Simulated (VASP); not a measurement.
Given:

```
CELL_PARAMETERS angstrom
      1.82424    -3.15968     0.00000
      1.82424     3.15968     0.00000
      0.00000     0.00000     6.55704
ATOMIC_POSITIONS crystal
  Hf 0.00000 0.00000 0.96950
  S  0.33333 0.66667 0.21993
  S  0.66667 0.33333 0.78007
```

Method: PBE GGA, VASP's PBE PAW potentials (set 64) (plane waves; VASP). Settings: 480 eV cut-off, 6×6×4 Γ-centred mesh, Gaussian smearing of 0.050 eV, potentials Hf_pv S.

Without a dispersion term in the relaxation, distances and binding between the weakly bound layers, chains or molecules are unreliable, and so is what depends on them.

### Question
Give the force on each atom (eV/Å).

### Answer

```
atom     Fx     Fy      Fz
----  -----  -----  ------
Hf1   0.000  0.000   3.117
S2    0.000  0.000  -1.484
S3    0.000  0.000  -1.633
```

### Question
Give the stress tensor in GPa (positive for a compressed cell).

### Answer

```
 1.81   0.00   0.00
 0.00   1.81   0.00
 0.00   0.00  -0.92
```
The pressure is its mean diagonal, 0.90 GPa.

The compound is HfS2 in the 1T layered structure. This cell was strained or had an atom moved on purpose.
